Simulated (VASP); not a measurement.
# Harmonic vibrations of a molecule: molecules with chlorine

PBE, harmonic vibrations, VASP 6.6.1. k mesh: 1 × 1 × 1. Cutoff, mesh and other numerical settings are chosen for each system.

| System | SMILES | Zero-point energy (eV) | Vibrational entropy at 298 K (meV/K) |
|---|---|---|---|
| GeHBrCl₂ | [Cl][GeH]([Cl])[Br] | 0.305 | 0.562 |
| BBrCl₂ | ClB(Cl)Br | 0.187 | 0.272 |
| C₂H₄BrCl | CC(Cl)Br | 1.498 | 0.335 |
| GeCH₄BrCl | Cl[CH]([GeH3])Br | 1.095 | 0.600 |
| AlNH₂BrCl | [NH2][Al]([Cl])[Br] | 0.756 | 0.536 |
| C₂H₄ICl | CC(Cl)I | 1.486 | 0.362 |
| CHICl₂ | ClC(Cl)I | 0.493 | 0.321 |

## Input for AlNH₂BrCl

INCAR.step1:
```
PREC = Accurate
ENCUT = 400
EDIFF = 1E-8
ISMEAR = 0
SIGMA = 0.01
ISYM = 0
LREAL = F
LASPH = T
NELM = 100
ALGO = Normal
LWAVE = F
LCHARG = F
IBRION = 2
NSW = 60
ISIF = 2
EDIFFG = -0.002
POTIM = 0.5
```

INCAR.step2:
```
PREC = Accurate
ENCUT = 400
EDIFF = 1E-8
ISMEAR = 0
SIGMA = 0.01
ISYM = 0
LREAL = F
LASPH = T
NELM = 100
ALGO = Normal
LWAVE = F
LCHARG = F
IBRION = 5
NFREE = 2
POTIM = 0.015
NSW = 1
```

KPOINTS:
```
k-points
0
Gamma
  1 1 1
```

POSCAR.step1:
```
AlH2BrNCl
1.0
   12.0000000000      0.0000000000      0.0000000000
    0.0000000000     13.0000000000      0.0000000000
    0.0000000000      0.0000000000     12.0000000000
N Al Cl Br H
1 1 1 1 2
Direct
    0.4862791700      0.5937230800      0.4931416700
    0.4978041700      0.4599769200      0.5016000000
    0.6082875000      0.3939538500      0.6147583300
    0.3938791700      0.3597846200      0.3909083300
    0.5301958300      0.6434461500      0.5401166700
    0.4348375000      0.6310000000      0.4406333300
```

Commands (each step's output is kept before the next begins):
```
cat potpaw_PBE.64/N/POTCAR potpaw_PBE.64/Al/POTCAR potpaw_PBE.64/Cl/POTCAR potpaw_PBE.64/Br/POTCAR potpaw_PBE.64/H/POTCAR > POTCAR
cp INCAR.step1 INCAR
cp POSCAR.step1 POSCAR
mpirun -np 4 vasp_gam > vasp.out
cp CONTCAR POSCAR
cp INCAR.step2 INCAR
mpirun -np 4 vasp_gam > vasp.out
```

Cost: 7 timed runs behind this (inputs of 4 to 8 atoms) needed 21 to 45 min of wall time each (median 27 min), on 4 to 8 MPI ranks of various AMD EPYC and Intel Xeon processors. The hosts were shared with other jobs.
